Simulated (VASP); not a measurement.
Calculation: PBE GGA, VASP's PBE PAW potentials (set 64) (plane waves; VASP).

Input for VASP

**KPOINTS**
```
Regular mesh
0
gamma
6 6 1
0 0 0
```

**INCAR**
```
SYSTEM = CdF2(111) slab
PREC = Normal
ENCUT = 450
EDIFF = 1E-5
NELM = 100
ALGO = Normal
LREAL = .FALSE.
LASPH = .TRUE.
ISMEAR = 0
SIGMA = 0.05
GGA = PE
LMAXMIX = 4
LWAVE = .TRUE.
LCHARG = .FALSE.
NELMIN = 4
LDIPOL = .TRUE.
IDIPOL = 3
DIPOL = 0.5 0.5 0.5
IBRION = 2
ISIF = 2
NSW = 50
EDIFFG = -0.03
```

File POSCAR:
```
CdF2(111) slab
1.0
  3.8811511408   0.0000000000   0.0000000000
 -1.9405755704   3.3611746513   0.0000000000
  0.0000000000   0.0000000000  31.1196182076
F Cd
10 5
Cart
  0.0000000000   0.0000000000   8.4296821801
  1.9405775110   1.1203904300  11.5986240218
 -0.0000019406   2.2407842213  10.0141375411
 -0.0000019406   2.2407842213  14.7675658635
  0.0000000000   0.0000000000  13.1831105024
  0.0000000000   0.0000000000  17.9365077052
  1.9405775110   1.1203904300  16.3520523441
  1.9405775110   1.1203904300  21.1054806665
 -0.0000019406   2.2407842213  19.5209941858
  0.0000000000   0.0000000000  22.6899360275
  1.9405775110   1.1203904300   9.2219254204
 -0.0000019406   2.2407842213  12.3908672621
  0.0000000000   0.0000000000  15.5598091038
  1.9405775110   1.1203904300  18.7287509455
 -0.0000019406   2.2407842213  21.8976927872
```

POTCAR, in this order: F Cd (PBE.64 set). Program: vasp_std.

### Question
What will the output report for the number of irreducible k-points (NKPTS), largest plane-wave count, number of space-group operations, FFT grid (NGX, NGY, NGZ)?

### Answer

- number of irreducible k-points (NKPTS) = 7
- largest plane-wave count = 8879
- number of space-group operations = 12
- FFT grid (NGX, NGY, NGZ) = 20 × 20 × 162

The cell is a thin slab with vacuum, built from CdF2 (fluorite): (111) face.
